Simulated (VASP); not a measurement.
Data:

```
NaCl
1.0
    0.00000     2.83946     2.83946
    2.83946     0.00000     2.83946
    2.83946     2.83946     0.00000
Na Cl
1 1
Cartesian
  0.00000   0.00000   0.00000
  3.03946   2.83946   2.83946
```

Level of theory: PBE GGA, VASP's PBE PAW potentials (set 64) (plane waves; VASP). Settings: 480 eV cut-off, 8×8×8 Γ-centred mesh, Gaussian smearing of 0.050 eV, potentials Na_pv Cl.

Task: Give the force on each atom (eV/Å).

Result: 
```csv
atom,Fx,Fy,Fz
Na1,0.296,0.000,0.000
Cl2,-0.296,0.000,0.000
```

Task: Give the stress tensor in GPa (positive for a compressed cell).

Result: 
```
1.56  0.00  0.00
0.00  0.04  0.00
0.00  0.00  0.04
```
The pressure is its mean diagonal, 0.55 GPa.

The compound is NaCl in the rock salt structure. This cell was strained or had an atom moved on purpose.
